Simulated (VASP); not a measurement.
Calculation: PBEsol GGA, VASP's PBE PAW potentials (set 64) (plane waves; VASP).

Input for VASP

### POSCAR
```
HgTe
1
    6.6320757868     0.0000000000     0.0000000000
    0.0000000000     4.6102888539     0.0000000000
    0.0000000000     0.0000000000     4.5604909634
Hg Te
2 2
Direct
  0.9988801017   0.0000000000   0.0000000000
  0.4988801017   0.5000000000   0.5000000000
  0.2511198983   0.0000000000   0.5000000000
  0.7511198983   0.5000000000   0.0000000000
```

### KPOINTS
```
Automatic mesh
0
Gamma
5 7 7
0 0 0
```

INCAR:
```
ALGO=Normal
EDIFF=1E-6
EDIFFG=-0.01
ENCUT=500
GGA=PS
IBRION=2
ISIF=3
ISMEAR=1
LASPH=.TRUE.
LATTICE_CONSTRAINTS=.FALSE. .FALSE. .TRUE.
LCHARG=.FALSE.
LMAXMIX=6
LREAL=.FALSE.
LWAVE=.FALSE.
NELM=100
NSW=30
PREC=Accurate
SIGMA=0.1
SYSTEM=HgTe
```

POTCAR, in this order: Hg Te (PBE.64 set). Program: vasp_std.

Output of the run:

**OSZICAR**
```
       N       E                     dE             d eps       ncg     rms          rms(c)
DAV:   1     0.231893838909E+03    0.23189E+03   -0.15624E+04  2112   0.137E+03
DAV:   2     0.378737641232E+01   -0.22811E+03   -0.22236E+03  2346   0.311E+02
DAV:   3    -0.902507489793E+01   -0.12812E+02   -0.12709E+02  2496   0.728E+01
DAV:   4    -0.920572613580E+01   -0.18065E+00   -0.18052E+00  2664   0.808E+00
DAV:   5    -0.920738409357E+01   -0.16580E-02   -0.16579E-02  2546   0.813E-01    0.104E+01
DAV:   6    -0.876353108556E+01    0.44385E+00   -0.12345E+00  2268   0.129E+01    0.811E+00
DAV:   7    -0.875308304891E+01    0.10448E-01   -0.39393E-01  2232   0.373E+00    0.290E+00
DAV:   8    -0.874684944380E+01    0.62336E-02   -0.48443E-02  2286   0.234E+00    0.870E-01
DAV:   9    -0.874677666160E+01    0.72782E-04   -0.44013E-03  2376   0.710E-01    0.277E-01
DAV:  10    -0.874667927625E+01    0.97385E-04   -0.51442E-04  2372   0.226E-01    0.521E-02
DAV:  11    -0.874669155536E+01   -0.12279E-04   -0.23757E-04  2246   0.132E-01    0.526E-02
DAV:  12    -0.874668671326E+01    0.48421E-05   -0.20060E-05  2364   0.433E-02    0.405E-02
DAV:  13    -0.874668421159E+01    0.25017E-05   -0.19543E-05  2310   0.326E-02    0.228E-02
DAV:  14    -0.874668462091E+01   -0.40933E-06   -0.23335E-06  1818   0.108E-02
   1 F= -.87466846E+01 E0= -.87466406E+01  d E =-.874668E+01
```

**OUTCAR**
```
------------------------ aborting loop because EDIFF is reached ----------------------------------------
  FORCE on cell =-STRESS in cart. coord.  units (eV):
  Direction    XX          YY          ZZ          XY          YZ          ZX
  --------------------------------------------------------------------------------------
  Total       -0.5378820     -0.3814148      0.0107242      0.0000000      0.0000000      0.0000000
  in kB       -6.1802832     -4.3824696      0.1232218      0.0000000      0.0000000      0.0000000
  external PRESSURE =      -3.4798437 kB  Pullay stress =       0.0000000 kB
  volume of cell :      139.44
      direct lattice vectors                 reciprocal lattice vectors
     6.632075787  0.000000000  0.000000000     0.150782354  0.000000000  0.000000000
     0.000000000  4.610288854  0.000000000     0.000000000  0.216906149  0.000000000
     0.000000000  0.000000000  4.560490963     0.000000000  0.000000000  0.219274637
 POSITION                                       TOTAL-FORCE (eV/Angst)
 -----------------------------------------------------------------------------------
      6.62465      0.00000      0.00000        -0.002124      0.000000      0.000000
      3.30861      2.30514      2.28025        -0.002124     -0.000000      0.000000
      1.66545      0.00000      2.28025         0.002124      0.000000      0.000000
      4.98148      2.30514      0.00000         0.002124      0.000000      0.000000
 -----------------------------------------------------------------------------------
    total drift:                                0.000647     -0.000000     -0.000001
  FREE ENERGIE OF THE ION-ELECTRON SYSTEM (eV)
  ---------------------------------------------------
  free  energy   TOTEN  =        -8.7466846209 eV

  energy  without entropy=       -8.7465524280  energy(sigma->0) =       -8.74664056

 reached required accuracy - stopping structural energy minimisation
```
(Selected blocks of OUTCAR.)

The compound is HgTe in the zinc blende structure. This bulk cell, without surfaces or vacuum, stands for a (110) film held at a nominal in-plane strain of +2 % along a and 0 % along b, with c free to relax. The unstrained lengths behind these figures aren't quite in the ratio of a cubic crystal, so the strains are only approximate.
